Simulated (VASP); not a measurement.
All values below come from optB88-vdW, VASP's PBE PAW potentials (set 64) (plane waves; VASP 6.6.1).

VASP ran on this input.

File KPOINTS:
```
Automatic mesh
0
Gamma
7 7 7
0 0 0
```

POSCAR:
```
Mg2Sn
1
   -0.0000000000     3.3722823577     3.3722823577
    3.3722823577    -0.0000000000     3.3722823577
    3.3722823577     3.3722823577    -0.0000000000
Mg Sn
2 1
Direct
  0.2500000000   0.2500000000   0.2500000000
  0.7500000000   0.7500000000   0.7500000000
  0.0000000000   0.0000000000   0.0000000000
```

INCAR:
```
# general
SYSTEM    =  Mg2Sn
PREC      =  Accurate
ENCUT     =  520
LREAL     =  .FALSE.
LASPH     =  .TRUE.

# electronic loop
EDIFF     =  1E-6
NELM      =  100
ALGO      =  Normal
LMAXMIX   =  4

# smearing
ISMEAR    =  1
SIGMA     =  0.1

# functional
GGA       =  BO
LUSE_VDW  =  .TRUE.
AGGAC     =  0.0
PARAM1    =  0.1833333333
PARAM2    =  0.22

# ions
IBRION    =  2
NSW       =  60
ISIF      =  3
EDIFFG    =  -0.02

# output
LWAVE     =  .FALSE.
LCHARG    =  .FALSE.
```

POTCAR, in this order: Mg Sn_d (PBE.64 set). Program: vasp_std.

Output

File OSZICAR:
```
       N       E                     dE             d eps       ncg     rms          rms(c)
DAV:   1     0.944881952334E+02    0.94488E+02   -0.85468E+03   525   0.144E+03
DAV:   2     0.556030025171E+01   -0.88928E+02   -0.86791E+02   520   0.311E+02
DAV:   3    -0.133054630927E+01   -0.68908E+01   -0.67598E+01   663   0.854E+01
DAV:   4    -0.150204202288E+01   -0.17150E+00   -0.17144E+00   590   0.144E+01
DAV:   5    -0.150931121670E+01   -0.72692E-02   -0.72689E-02   732   0.285E+00    0.325E+00
DAV:   6    -0.123817991002E+01    0.27113E+00   -0.37043E-01   625   0.306E+00    0.181E+00
DAV:   7    -0.118257984684E+01    0.55600E-01   -0.27030E-01   610   0.333E+00    0.493E-01
DAV:   8    -0.118635654149E+01   -0.37767E-02   -0.17820E-02   633   0.187E+00    0.192E-01
DAV:   9    -0.118691357537E+01   -0.55703E-03   -0.17419E-03   615   0.533E-01    0.318E-02
DAV:  10    -0.118690010013E+01    0.13475E-04   -0.12749E-04   631   0.729E-02    0.105E-02
DAV:  11    -0.118690777695E+01   -0.76768E-05   -0.26208E-05   575   0.543E-02    0.682E-03
DAV:  12    -0.118690785127E+01   -0.74320E-07   -0.10844E-06   470   0.153E-02
   1 F= -.11869079E+01 E0= -.11868945E+01  d E =-.118691E+01
       N       E                     dE             d eps       ncg     rms          rms(c)
DAV:   1    -0.121422384309E+01   -0.27316E-01   -0.54060E-01   650   0.125E+01    0.827E-01
DAV:   2    -0.119289958138E+01    0.21324E-01   -0.40853E-02   640   0.337E+00    0.368E-01
DAV:   3    -0.118863236877E+01    0.42672E-02   -0.11568E-02   660   0.171E+00    0.706E-02
DAV:   4    -0.118833098759E+01    0.30138E-03   -0.53202E-04   586   0.236E-01    0.214E-02
DAV:   5    -0.118829599587E+01    0.34992E-04   -0.35009E-05   763   0.557E-02    0.814E-03
DAV:   6    -0.118828473009E+01    0.11266E-04   -0.12705E-05   625   0.589E-02    0.311E-03
DAV:   7    -0.118828399239E+01    0.73770E-06   -0.55466E-07   315   0.101E-02
   2 F= -.11882840E+01 E0= -.11883990E+01  d E =-.137614E-02
```

### OUTCAR
```
------------------------ aborting loop because EDIFF is reached ----------------------------------------
  FORCE on cell =-STRESS in cart. coord.  units (eV):
  Direction    XX          YY          ZZ          XY          YZ          ZX
  --------------------------------------------------------------------------------------
  Total       -0.0155950     -0.0155950     -0.0155950      0.0000000      0.0000000     -0.0000000
  in kB       -0.3217168     -0.3217168     -0.3217168      0.0000000      0.0000000     -0.0000000
  external PRESSURE =      -0.3217168 kB  Pullay stress =       0.0000000 kB
  volume of cell :       77.66
      direct lattice vectors                 reciprocal lattice vectors
    -0.000000000  3.386344549  3.386344549    -0.147651839  0.147651839  0.147651839
     3.386344549 -0.000000000  3.386344549     0.147651839 -0.147651839  0.147651839
     3.386344549  3.386344549 -0.000000000     0.147651839  0.147651839 -0.147651839
  FREE ENERGIE OF THE ION-ELECTRON SYSTEM (eV)
  ---------------------------------------------------
  free  energy   TOTEN  =        -1.1882839924 eV

  energy  without entropy=       -1.1886290381  energy(sigma->0) =       -1.18839901

 reached required accuracy - stopping structural energy minimisation
```
(Selected blocks of OUTCAR.)

File CONTCAR:
```
Mg2Sn
   1.00000000000000
    -0.0000000000000000    3.3863445487785726    3.3863445487785726
     3.3863445487785726   -0.0000000000000000    3.3863445487785726
     3.3863445487785726    3.3863445487785726   -0.0000000000000000
  Mg              Sn
     2     1
Direct
     0.2500000000000000    0.2500000000000000    0.2500000000000000
     0.7500000000000000    0.7500000000000000    0.7500000000000000
     1.0000000000000000    0.0000000000000000    1.0000000000000000
```

OUTCAR:
```
 val. band max:        3.9293077511   @ k =  -0.1429   0.1429   0.0000

 cond. band min:       4.0989900201   @ k =   0.4286   0.4286   0.0000


 Fermi energy:         4.0828795090

 k-point     1 :       0.0000    0.0000    0.0000
  band No.  band energies     occupation
      1     -16.7327      2.00000
      2     -16.7327      2.00000
      3     -16.7327      2.00000
      4     -16.6917      2.00000
      5     -16.6917      2.00000
      6      -4.9248      2.00000
      7       4.1547      0.06816
      8       4.1547      0.06816
      9       4.1547      0.06814
     10       5.5600     -0.00000
     11       6.3752      0.00000
     12       6.3752      0.00000
     13       6.3752      0.00000

 k-point     2 :       0.1429    0.0000    0.0000
  band No.  band energies     occupation
      1     -16.7325      2.00000
      2     -16.7320      2.00000
      3     -16.7320      2.00000
      4     -16.6916      2.00000
      5     -16.6916      2.00000
      6      -4.7634      2.00000
      7       2.6518      2.00000
      8       3.9264      2.04941
      9       3.9264      2.04942
     10       5.6273     -0.00000
     11       6.7192      0.00000
     12       6.7192      0.00000
     13       7.2623      0.00000

 k-point     3 :       0.2857    0.0000    0.0000
  band No.  band energies     occupation
      1     -16.7323      2.00000
      2     -16.7307      2.00000
      3     -16.7307      2.00000
      4     -16.6914      2.00000
      5     -16.6914      2.00000
      6      -4.3183      2.00000
      7       0.8456      2.00000
      8       3.5729      2.00000
      9       3.5730      2.00000
     10       5.1175     -0.00000
     11       6.8046      0.00000
     12       6.8046      0.00000
     13       8.6888      0.00000

 k-point     4 :       0.4286    0.0000    0.0000
  band No.  band energies     occupation
      1     -16.7320      2.00000
      2     -16.7296      2.00000
      3     -16.7296      2.00000
...
```

Unless said otherwise, spin-orbit coupling is left out, though it shifts the bands of the heavy elements here.

The compound is Mg2Sn in the antifluorite structure. This run relaxes it. Symmetry was kept, so distortions that lower it aren't found. The start is the result of an earlier pass.
